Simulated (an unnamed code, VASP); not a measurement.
## ZnSe in two plane-wave programs

Wanted: the spread between two codes on one cell, functional and k mesh. The cell is taken from a series of runs on this material, whose earlier steps may have relaxed, scaled, displaced or heated it; both programs get it as it stands.

Main program and level: unnamed code; plane waves, with VASP 6.6.1 beside it; HSE06.

### Step 1. Starting point

The structure is cubic, space group F-43m (No. 216). The conventional cell has a = 5.668 Å, b = 5.668 Å, c = 5.668 Å, α = 90.00°, β = 90.00°, γ = 90.00°. Nearest to Se lie 4 Zn at 2.45 Å. Zn has 4 Se at 2.45 Å nearest. Farther neighbours and most contacts between anions are not listed.

As a file:

```cif
data_structure
_symmetry_space_group_name_H-M 'F-43m'
_symmetry_Int_Tables_number 216
_cell_length_a 5.6680
_cell_length_b 5.6680
_cell_length_c 5.6680
_cell_angle_alpha 90.000
_cell_angle_beta 90.000
_cell_angle_gamma 90.000
_cell_volume 182.09
loop_
_atom_site_label
_atom_site_type_symbol
_atom_site_symmetry_multiplicity
_atom_site_Wyckoff_symbol
_atom_site_fract_x
_atom_site_fract_y
_atom_site_fract_z
_atom_site_occupancy
Se1 Se 4 c 0.75000 0.25000 0.75000 1
Zn1 Zn 4 a 0.00000 0.50000 0.50000 1
```

### Step 2. The unnamed code: single point, HSE06

The unnamed code runs on its default PAW (the set named soft_2) files.

A single point takes one fixed geometry, so differences don't come from the geometry; what else differs is listed under the comparison.

The input, input.yaml:

```yaml
crystal:
  lattice:
    - [4.0078812358, 0.0, 0.0]
    - [0.0, 5.668, 0.0]
    - [0.0, 0.0, 4.0078812358]
  atoms:
    - { symbol: Se, position: [0.0, 0.0, 0.0] }
    - { symbol: Zn, position: [0.5, 0.25, 0.0] }
    - { symbol: Se, position: [0.5, 0.5, 0.4999999987] }
    - { symbol: Zn, position: [0.0, 0.75, 0.4999999987] }
hamiltonian:
  xc: hse06
  pseudopotentials: { kind: paw, frozen_core: stored }
kpoints:
  mp_grid: { grid: [6, 4, 6] }
scf:
  occupations: { method: fixed }
  convergence: { dr2_threshold: 1.0e-09 }
output:
  eigenvalues: true
checkpoint:
  write: hse06.b.run
  compress: false
  write_wavefunctions: false
```

Started as:

```bash
dft run input.yaml --threads 16 --pin off --max-ram 32768MiB --backend cpu --events-out ev --progress --plain --runs-dir out
```

Numbers of over 12 decimals in the logs are rounded to 6 here.

Output:

```text
Engine: dft, aarch64-unknown-linux-gnu
Pseudopotentials: kind: paw
Pseudopotential: Se, paw, valence charge 16, recommended cutoff 420 eV (normal), Se.paw
Pseudopotential: Zn, paw, valence charge 12, recommended cutoff 420 eV (normal), Zn.paw
Functional definition: HSE06
  parameter a = 0.25
  parameter omega = 0.11/bohr
  exchange = pbe_x - a*pbe_x_sr(omega) + a*exact_x_sr(omega)
  correlation = pbe_c
davidson cushion auto → on  (no smearing: the cushion is to keep the highest requested band from converging to the state above it; pin scf.eigensolver.cushion to override)
Crystal: 4 atoms, lattice volume = 91.046 Å³
Basis set: ecut = 420 eV, 1787 PW (Γ)
Bands: 34, of which v1, the nominal top of the filled ones, is band 28 counted from 1 (27 counted from 0)
Symmetry: 16 space group operations
Space group: F-43m (ITA 216), of the structure as read, at distance tolerance 4.5e-5 Å
k-points: 30 of 144 (time reversal used)
Non-local potential: Se, projectors of the file, l = 0: 2, l = 1: 2, l = 2: 3, l = 3: 1
Non-local potential: Zn, projectors of the file, l = 0: 2, l = 1: 2, l = 2: 3, l = 3: 1
PAW form: soft (Blöchl's): semilocal exchange-correlation on the pseudo side does not see the compensation charge
PAW frozen core: Se, as the file was generated: the input asks for it (`frozen_core: stored`)
PAW frozen core: Zn, as the file was generated: the input asks for it (`frozen_core: stored`)
PAW one-centre angular grid: Se, 590 points (default); XC on 64 Gauss nodes
PAW one-centre angular grid: Zn, 590 points (default); XC on 64 Gauss nodes
Initial density: superposition of atomic densities (neutral atoms: chi_scale 0, normalization atom), corrected by the library's trained network
Initial wavefunctions: pseudopotential atomic-orbital guess
Functional: x = pbe(κ = 0.804, μ = 0.219515), c = pbe(β = 0.066725), warm-up for x = pbe(κ = 0.804, μ = 0.219515) + 0.25 (exact − pbe) at short range (hse, ω = 0.207870 Å⁻¹), c = pbe(β = 0.066725); HSE06 as pw.x's `hse` composes it (authors' and Libxc's form: `xc: wpbeh`)
SCF iter   1: F=—  HF=-17579.049671 eV  |F-HF|=—  |Δ(HF+E_count)|=         —  Δρ=8.07e-4  dr2=9.43e-4  ethr=1.77e-3  ⟨swp⟩=8.5  Hψ=4661  notcnv=0
preconditioner: auto → none  [insulator: Δε(μ)=1.280 eV  Ē_g=11.152 eV  n_scr=28 (ndim 8)  ℏωp=23.3 eV  f_vac=0.119]
iter 2 solved again at ethr=1.03e-7 eV; its pass at ethr=1.68e-6 eV (dr2=5.76e-5 eV) is discarded
SCF iter   2: F=-17579.049784 eV  HF=-17579.049780 eV  |F-HF|=3.80e-6  |Δ(HF+E_count)|=   1.09e-4  Δρ=3.36e-4  dr2=5.63e-5  ethr=1.03e-7  ⟨swp⟩=2.4  Hψ=5735  notcnv=0
SCF 1 stopped early in 2 iterations: F = -17579.049784 eV  dr2 = 5.63e-5
  greatest PAW one-centre occupation: 1.000 electrons in one spin orbital (limit 2), on the Se atom at site 2 (counted from 0), in its partial waves of l = 2
Initial density: handed on by an earlier stage of this run
Initial wavefunctions: those handed on with the density
Functional: x = pbe(κ = 0.804, μ = 0.219515) + 0.25 (exact − pbe) at short range (hse, ω = 0.207870 Å⁻¹), c = pbe(β = 0.066725); HSE06 as pw.x's `hse` composes it (authors' and Libxc's form: `xc: wpbeh`)
Exchange kernel: α = 0.2500, screened, ω = 0.2079 Å⁻¹, Wigner–Seitz truncation, v(0) = 1046.7146 eV·Å³, q-mesh 6×4×6, nearest image of the exchange supercell L = 22.67 Å, pair-density grid 24×30×24, without the augmentation charges, whose exchange is taken in its separable form by FFT convolution over the k-point mesh (sized by the pseudopotential files, 27×40×27 at the most), smooth part of the exact exchange by density-matrix convolution
Frozen-core exchange: fock
SCF iter   1: F=—  HF=-17582.399476 eV  |F-HF|=—  |Δ(HF+E_count)|=         —  Δρ=2.00e-2  dr2=1.85e-1  ethr=1.01e-6  ⟨swp⟩=7.3  Hψ=5291  notcnv=0
preconditioner: auto → none  [insulator: Δε(μ)=2.353 eV  Ē_g=13.645 eV  n_scr=28 (ndim 8)  ℏωp=23.3 eV  f_vac=0.119]
SCF iter   2: F=—  HF=-17582.338775 eV  |F-HF|=—  |Δ(HF+E_count)|=   6.07e-2  Δρ=2.74e-3  dr2=1.02e-2  ethr=1.01e-6  ⟨swp⟩=5.0  Hψ=4636  notcnv=0
SCF iter   3: F=—  HF=-17582.350175 eV  |F-HF|=—  |Δ(HF+E_count)|=   1.14e-2  Δρ=4.46e-3  dr2=8.21e-3  ethr=1.01e-6  ⟨swp⟩=4.6  Hψ=4012  notcnv=0
SCF iter   4: F=—  HF=-17582.349359 eV  |F-HF|=—  |Δ(HF+E_count)|=   8.16e-4  Δρ=1.75e-3  dr2=1.25e-3  ethr=1.01e-6  ⟨swp⟩=4.0  Hψ=3552  notcnv=0
SCF iter   5: F=—  HF=-17582.351305 eV  |F-HF|=—  |Δ(HF+E_count)|=   1.95e-3  Δρ=7.98e-4  dr2=2.96e-4  ethr=1.01e-6  ⟨swp⟩=4.0  Hψ=3039  notcnv=0
SCF iter   6: F=-17582.351146 eV  HF=-17582.351146 eV  |F-HF|=1.30e-7  |Δ(HF+E_count)|=   1.59e-4  Δρ=1.56e-5  dr2=1.17e-5  ethr=5.07e-7  ⟨swp⟩=4.0  Hψ=2877  notcnv=0
SCF 2 stopped early in 6 iterations: F = -17582.351146 eV  dr2 = 1.17e-5
hybrid outer 1: dexx = +2.560e-2 eV, tail = 1.61e-4 eV
Exchange kernel: α = 0.2500, screened, ω = 0.2079 Å⁻¹, Wigner–Seitz truncation, v(0) = 1046.7146 eV·Å³, q-mesh 6×4×6, nearest image of the exchange supercell L = 22.67 Å, pair-density grid 24×30×24, without the augmentation charges, whose exchange is taken in its separable form by FFT convolution over the k-point mesh (sized by the pseudopotential files, 27×40×27 at the most), smooth part of the exact exchange by density-matrix convolution
Frozen-core exchange: fock
SCF iter   1: F=—  HF=-17582.350359 eV  |F-HF|=—  |Δ(HF+E_count)|=         —  Δρ=1.09e-4  dr2=5.94e-6  ethr=1.43e-6  ⟨swp⟩=2.9  Hψ=2311  notcnv=0
preconditioner: auto → none  [insulator: Δε(μ)=2.406 eV  Ē_g=13.380 eV  n_scr=28 (ndim 8)  ℏωp=23.3 eV  f_vac=0.120]
iter 2 solved again at ethr=5.33e-10 eV; its pass at ethr=1.03e-8 eV (dr2=2.98e-7 eV) is discarded
SCF iter   2: F=—  HF=-17582.350360 eV  |F-HF|=—  |Δ(HF+E_count)|=   6.32e-7  Δρ=3.07e-5  dr2=4.50e-7  ethr=5.33e-10  ⟨swp⟩=2.0  Hψ=6140  notcnv=0
SCF iter   3: F=—  HF=-17582.350360 eV  |F-HF|=—  |Δ(HF+E_count)|=   7.06e-8  Δρ=1.48e-5  dr2=3.38e-7  ethr=5.33e-10  ⟨swp⟩=3.0  Hψ=2776  notcnv=0
SCF iter   4: F=—  HF=-17582.350362 eV  |F-HF|=—  |Δ(HF+E_count)|=   2.16e-6  Δρ=1.77e-5  dr2=1.86e-7  ethr=1.23e-10  ⟨swp⟩=4.5  Hψ=4059  notcnv=0  defer=1
SCF iter   5: F=—  HF=-17582.350362 eV  |F-HF|=—  |Δ(HF+E_count)|=   6.68e-8  Δρ=1.45e-6  dr2=2.62e-7  ethr=1.23e-10  ⟨swp⟩=3.3  Hψ=2967  notcnv=0
SCF iter   6: F=—  HF=-17582.350363 eV  |F-HF|=—  |Δ(HF+E_count)|=   5.58e-7  Δρ=2.51e-6  dr2=4.63e-9  ethr=1.68e-12  ⟨swp⟩=5.0  Hψ=3801  notcnv=0  defer=1
SCF iter   7: F=-17582.350363 eV  HF=-17582.350363 eV  |F-HF|=2.29e-10  |Δ(HF+E_count)|=   2.84e-8  Δρ=5.88e-7  dr2=3.03e-10  ethr=1.68e-12  ⟨swp⟩=4.0  Hψ=3018  notcnv=0  defer=5
SCF 3 converged in 7 iterations: F = -17582.350363 eV  dr2 = 3.03e-10
hybrid outer 2: dexx = +2.315e-6 eV, tail = 7.71e-8 eV, Δε = 3.79e-3 eV (about 1.45e-4 eV left of the loop's levels)
hybrid SCF converged: 2 outer / 13 inner (+2 warm-up), last move |dexx| = 2.32e-6 eV, tail = 7.71e-8 eV
Stability not checked: this state was not tested for a lower state beside it, because the functional holds exact exchange (a hybrid, or Hartree-Fock), whose exchange loop this test does not read (fock_operator; see scf.lower_state_search)
Free energy (F): -17582.350362 eV
Frozen-core exchange: fock
Harris-Foulkes:  -17582.350362 eV  (|F-HF|=2.29e-10)
Internal energy: -17582.350362 eV  (E = F + TS)
E sigma→0 (E₀):  -17582.350362 eV
Fermi energy:    6.132905 eV
--- Per-component energies (eV) ---
  E_band       = -911.017006
  E_kinetic    = 498.126969
  E_local      = -8804.723789  (includes V_loc(G=0)·N_el)
  E_nonlocal   = 45.075688
  E_hartree    = 4088.655520
  E_xc         = -384.727447
  E_vxc        = -240.213753  (∫ρ·V_xc dr)
  E_exx        = -220.322490  (= α·E_x^exact, valence–valence)
  E_paw        = -7362.931381  (= ΣΔE_a)
  E_vpaw       = -145.948198  (= ΣTr[D̂ρ^β])
  E_aug_tail   = -0.001784  (compensation charges beyond the density's cutoff)
  E_ewald      = -5441.501648
  E_smearing   = -0.000000  (= −TS)
  E_closure    = -0.000000  (closes the sum)
  Σ components = -17582.350362   (vs F -17582.350362, Δ=-3.64e-12)
--- Band table (eV; the first three rows and the last of 30) ---
  k-point 0: bands = [... 24 lower, 3.8210, 6.1319, 6.1319, 6.1329, 8.5398, 9.9785, 10.6254, 13.0797, ... 2 higher]
  k-point 1: bands = [... 24 lower, 4.0125, 4.7654, 5.6992, 6.0432, 9.6665, 10.4183, 11.7308, 12.8123, ... 2 higher]
  k-point 2: bands = [... 24 lower, 2.9607, 4.5230, 4.6159, 5.7312, 10.9043, 11.0034, 12.9831, 13.7007, ... 2 higher]
  k-point 29: bands = [... 24 lower, 3.1296, 3.1296, 3.3525, 3.3525, 12.5592, 12.5592, 13.0187, 13.0187, ... 2 higher]
```

Elapsed: 18 s, on 16 threads of Arm Neoverse N1, shared host; peak memory 3.6 GiB.

### Step 3. VASP: single point, HSE06

The same cell, functional and mesh now go to VASP, with its own data sets.

Lines of VASP's logs that name or quote its potential files are left out.

The run reads the wave functions of an earlier VASP run, which isn't shown here.

The input, INCAR:

```
SYSTEM = ZnSe
PREC = Accurate
ENCUT = 400
EDIFF = 1E-06
NELM = 100
ISMEAR = 0
SIGMA = 0.01
LREAL = .FALSE.
ALGO = Normal
LHFCALC = .TRUE.
AEXX = 0.25
GGA = PE
HFSCREEN = 0.208
LASPH = .TRUE.
NBANDS = 24
PRECFOCK = Fast
LORBIT = 11
LWAVE = .FALSE.
LCHARG = .FALSE.
KPAR = 16
ISIF = 2
```

The input, POSCAR:

```
ZnSe
1.0
    4.0078812358      0.0000000000      0.0000000000
    0.0000000000      5.6680000000      0.0000000000
    0.0000000000      0.0000000000      4.0078812358
Se Zn
2 2
Direct
    0.0000000000      0.0000000000      0.0000000000
    0.5000000000      0.5000000000      0.4999999987
    0.5000000000      0.2500000000      0.0000000000
    0.0000000000      0.7500000000      0.4999999987
```

The input, KPOINTS:

```
Automatic mesh
0
Gamma
6 4 6
0 0 0
```

The projector-augmented-wave data sets are Se and Zn (PBE family, release 64).

Started as:

```bash
mpirun -np 16 vasp_std
```

Output:

```text
[banner, memory and clock lines left out]
running   16 mpi-ranks, on    1 nodes
 distrk:  each k-point on    1 cores,   16 groups
 distr:  one band on    1 cores,    1 groups

 POSCAR found type information on POSCAR SeZn
 POSCAR found :  2 types and       4 ions
|                                                                             |
|           W    W    AA    RRRRR   N    N  II  N    N   GGGG   !!!           |
|           W    W   A  A   R    R  NN   N  II  NN   N  G    G  !!!           |
|           W    W  A    A  R    R  N N  N  II  N N  N  G       !!!           |
|           W WW W  AAAAAA  RRRRR   N  N N  II  N  N N  G  GGG   !            |
|           WW  WW  A    A  R   R   N   NN  II  N   NN  G    G                |
|           W    W  A    A  R    R  N    N  II  N    N   GGGG   !!!           |
|                                                                             |
|     For optimal performance we recommend to set                             |
|       NCORE = 2 up to number-of-cores-per-socket                            |
|     NCORE specifies how many cores store one orbital (NPAR=cpu/NCORE).      |
|     This setting can greatly improve the performance of VASP for DFT.       |
|     The default, NCORE=1 might be grossly inefficient on modern             |
|     multi-core architectures or massively parallel machines. Do your        |
|     Unfortunately you need to use the default for GW and RPA                |
|     calculations (for HF NCORE is supported but not extensively tested      |
|     yet).                                                                   |
|                                                                             |

 LDA part: xc-table for (Slater+PW92), standard interpolation
 found WAVECAR, reading the header
 POSCAR, INCAR and KPOINTS ok, starting setup
 FFT: planning ... GRIDC
 FFT: planning ... GRID_SOFT
 FFT: planning ... GRID
 reading WAVECAR
 the WAVECAR file was read successfully
 initial charge from wavefunction
 entering main loop
       N       E                     dE             d eps       ncg     rms          rms(c)
DAV:   1    -0.148732444891E+02   -0.14873E+02   -0.16051E+00  1824   0.299E+01    0.300E+00
DAV:   2    -0.148491344078E+02    0.24110E-01   -0.50184E-01  1664   0.110E+01    0.157E+00
DAV:   3    -0.148501245602E+02   -0.99015E-03   -0.46969E-02  1720   0.282E+00    0.969E-01
DAV:   4    -0.148498193438E+02    0.30522E-03   -0.44628E-03  1600   0.684E-01    0.563E-01
DAV:   5    -0.148495600751E+02    0.25927E-03   -0.38955E-04  1728   0.160E-01    0.321E-01
DAV:   6    -0.148494916233E+02    0.68452E-04   -0.10354E-04  1560   0.809E-02    0.178E-01
DAV:   7    -0.148494651717E+02    0.26452E-04   -0.10579E-05  1600   0.257E-02    0.973E-02
DAV:   8    -0.148494558245E+02    0.93472E-05   -0.37018E-06  1608   0.132E-02    0.519E-02
DAV:   9    -0.148494515253E+02    0.42991E-05   -0.14251E-06  1328   0.828E-03    0.274E-02
DAV:  10    -0.148494501906E+02    0.13347E-05   -0.53192E-07   840   0.531E-03    0.146E-02
DAV:  11    -0.148494500230E+02    0.16768E-06   -0.19719E-07   816   0.336E-03
   1 F= -.14849450E+02 E0= -.14849450E+02  d E =-.962760E-36
```

OUTCAR, selected parts (step 3):

```text
ion  position               nearest neighbor table
   1  0.000  0.000  0.000-   4 2.45   3 2.45   3 2.45   4 2.45
   2  0.500  0.500  0.500-   3 2.45   4 2.45   4 2.45   3 2.45
   3  0.500  0.250  0.000-   2 2.45   1 2.45   1 2.45   2 2.45
   4  0.000  0.750  0.500-   1 2.45   2 2.45   2 2.45   1 2.45

  LATTYP: Found a simple tetragonal cell.
 ALAT       =     4.0078812358
 C/A-ratio  =     1.4142135624

 Subroutine GETGRP returns: Found  8 space group operations
 (whereof  8 operations were pure point group operations)

The static configuration has the point symmetry D_2d.

 Found     30 irreducible k-points:

   k-points           NKPTS =     30   k-points in BZ     NKDIM =    144   number of bands    NBANDS=     24

   dimension x,y,z NGX =    28 NGY =   40 NGZ =   28
   dimension x,y,z NGXF=    56 NGYF=   80 NGZF=   56

   ENCUT  =  400.0 eV  29.40 Ry    5.42 a.u.   6.54  9.24  6.54*2*pi/ulx,y,z

   NELECT =      36.0000    total number of electrons

 k-points in reciprocal lattice and weights: Automatic mesh
   0.00000000  0.00000000  0.00000000       0.007
   0.16666667  0.00000000  0.00000000       0.028
   0.33333333  0.00000000  0.00000000       0.028
   0.50000000  0.00000000  0.00000000       0.014
   0.00000000  0.25000000  0.00000000       0.014
   0.16666667  0.25000000  0.00000000       0.056
   0.33333333  0.25000000  0.00000000       0.056
   0.50000000  0.25000000  0.00000000       0.028
   0.00000000  0.50000000  0.00000000       0.007
[...]
0.50000000  0.25000000  0.50000000       0.014
   0.50000000  0.50000000  0.50000000       0.007

  exchange ACFDT corr.  =         0.00000000  see jH, gK, PRB 81, 115126

 average (electrostatic) potential at core
       1 -52.2682       2 -52.2682       3 -29.5770       4 -29.5770

 E-fermi :   1.0456

 k-point     1 :       0.0000    0.0000    0.0000
  band No.  band energies     occupation
    ...
     14      -1.3514      2.00000
     15      -1.3514      2.00000
     16       0.9591      2.00000
     17       0.9591      2.00000
     18       0.9601      2.00000
     19       3.3598      0.00000
     20       4.8131      0.00000
     21       5.4544      0.00000
     22       7.9018      0.00000
     23       7.9018      0.00000
    ...

 k-point     2 :       0.1667    0.0000    0.0000
  band No.  band energies     occupation
    ...
     14      -1.9818      2.00000
     15      -1.1598      2.00000
     16      -0.4070      2.00000
     17       0.5269      2.00000
     18       0.8703      2.00000
     19       4.4875      0.00000
     20       5.2512      0.00000
     21       6.5586      0.00000
     22       7.6389      0.00000
     23       8.1090      0.00000
    ...

 k-point     3 :       0.3333    0.0000    0.0000
  band No.  band energies     occupation
    ...
     14      -2.4107      2.00000
     15      -2.2094      2.00000
     16      -0.6495      2.00000
     17      -0.5552      2.00000
     18       0.5583      2.00000
     19       5.7249      0.00000
     20       5.8335      0.00000
     21       7.8125      0.00000
     22       8.5260      0.00000
     23       8.6691      0.00000
    ...

  Total        0.4872920      0.4701629      0.4872920      0.0000000      0.0000000      0.0000000
  in kB        8.5751222      8.2736930      8.5751222      0.0000000      0.0000000      0.0000000
  external PRESSURE =       8.4746458 kB  Pullay stress =       0.0000000 kB

  energy-cutoff  :      400.00
  volume of cell :       91.05
      direct lattice vectors                 reciprocal lattice vectors
     4.007881236  0.000000000  0.000000000     0.249508391  0.000000000  0.000000000
     0.000000000  5.668000000  0.000000000     0.000000000  0.176429076  0.000000000
     0.000000000  0.000000000  4.007881236     0.000000000  0.000000000  0.249508391

 POSITION                                       TOTAL-FORCE (eV/Angst)
 -----------------------------------------------------------------------------------
      0.00000      0.00000      0.00000         0.000000      0.000000     -0.000000
      2.00394      2.83400      2.00394         0.000000     -0.000000     -0.000000
      2.00394      1.41700      0.00000        -0.000000     -0.000000     -0.000000
      0.00000      4.25100      2.00394        -0.000000     -0.000000      0.000000
 -----------------------------------------------------------------------------------
    total drift:                               -0.000008     -0.000002     -0.000000

  FREE ENERGIE OF THE ION-ELECTRON SYSTEM (eV)
  ---------------------------------------------------
  free  energy   TOTEN  =       -14.8494500230 eV

  energy  without entropy=      -14.8494500230  energy(sigma->0) =      -14.84945002

 total charge
# of ion       s       p       d       tot
------------------------------------------
    1        1.444   2.495   0.027   3.966
    2        1.444   2.495   0.027   3.966
    3        0.496   0.440   9.821  10.757
    4        0.496   0.440   9.821  10.757
--------------------------------------------------
tot          3.880   5.870  19.696  29.447

[... 3 further parts left out ...]
```

The run ends at a pressure of 0.85 GPa.

### Step 4. Differences

Known differences besides the potentials themselves: exact exchange at q = 0 is treated differently, which shows on coarse meshes; fixed occupations in the unnamed code, narrow Gaussian smearing in VASP; the data sets hold 56 valence electrons in the unnamed code (on its default PAW (the set named soft_2) files) and 36 in VASP; the cutoff is 420 eV in the unnamed code and 400 eV in VASP; VASP takes a coarser grid for exact exchange (PRECFOCK = Fast). Total energies have different zeros and are not compared.

The two programs side by side:

```
              quantity  unnamed  VASP  difference
gap on the k mesh (eV)   2.407  2.400      +0.007
```

A gap on the mesh is an upper bound, since the band edges may lie between its points.

### Step 5. What came out

* difference in gap on the k mesh (single point, HSE06): 0.0072 eV

The difference in gap on the k mesh is 0.0072 eV (single point, HSE06), within the 0.08 eV picked in this series as the mark of a large difference. The data sets hold unlike numbers of valence electrons (56 in the unnamed code and 36 in VASP), so part of the differences may come from the potentials. How closely two codes agree says nothing of how well the functional describes the real material.

[Lines on the potential files, build, host, timing and source positions are cut from VASP's logs without a mark.]

[Logs are printed without paths, hosts, clocks, repeated set-up lines and the standing remarks that a program may print on its own settings, such as how far it seeks lower states.]

[Hosts, paths, dates, database ids (printed as entryN), source tags and the programs' standing remarks are cut or masked in the printed files.]

[VASP runs that did not converge can be left out without a line of their own.]
